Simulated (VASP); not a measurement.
Here is the system:

```xyz
2
Lattice="1.5034 -2.5388 0.0000 1.5034 2.5388 0.0000 0.0000 0.0000 5.7032" Properties=species:S:1:pos:R:3 pbc="T T T"
Cd     1.5034     0.8463     1.4258
Cd     1.5608    -0.8463     4.2774
```

Computed with PBE GGA, VASP's PBE PAW potentials (set 64) (plane waves; VASP). Numerical set-up: 400 eV cut-off, 13×13×6 Γ-centred mesh, first-order Methfessel-Paxton smearing of 0.10 eV, potentials Cd.

### Question
Give the stress tensor in GPa (positive for a compressed cell).

### Answer

```
1.44  0.04  0.00
0.04  4.33  0.00
0.00  0.00  0.54
```
The pressure is its mean diagonal, 2.11 GPa.

The compound is Cd in the hcp structure. The cell was not relaxed at this level, atoms are displaced from their ideal sites.
